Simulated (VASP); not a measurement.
```
CELL_PARAMETERS angstrom
      0.00000     3.50000     3.50000
      3.50000     0.00000     3.50000
      3.50000     3.50000     0.00000
ATOMIC_POSITIONS crystal
  Ba 0.00000 0.00000 0.00000
  Te 0.50000 0.50000 0.50000
```

The base run (VASP): PBE GGA, plane waves, VASP's PBE PAW potentials (set 64). Numerical set-up: 400 eV cut-off, 6×6×6 Γ-centred mesh, Gaussian smearing of 0.050 eV, potentials Ba_sv Te.

The base run took about 8 core-seconds. Times come from single runs on busy shared machines, so they are rough: good to a factor of about 2.

Pressures at a finite cut-off, 400 eV in the base run, hold a Pulay part, which the rows that only raise ENCUT test.

```csv
setting,cost over the base run,electronic steps,pressure (GPa)
base run,reference,12,1.17
ENCUT = 520,within a factor of 2,12,1.17
"ENCUT = 520, POTCAR Ba_sv Te_GW (PBE.64 set)",within a factor of 2,12,1.16
ENCUT = 800,?,12,?
```

Fill in the missing entries.

- ENCUT = 800, cost over the base run: about 3 times
- ENCUT = 800, pressure (GPa): 1.18

Left out are runs that failed, have no time on record or changed the cell.

The compound is BaTe in the rock salt structure. The cell was not relaxed at this level.
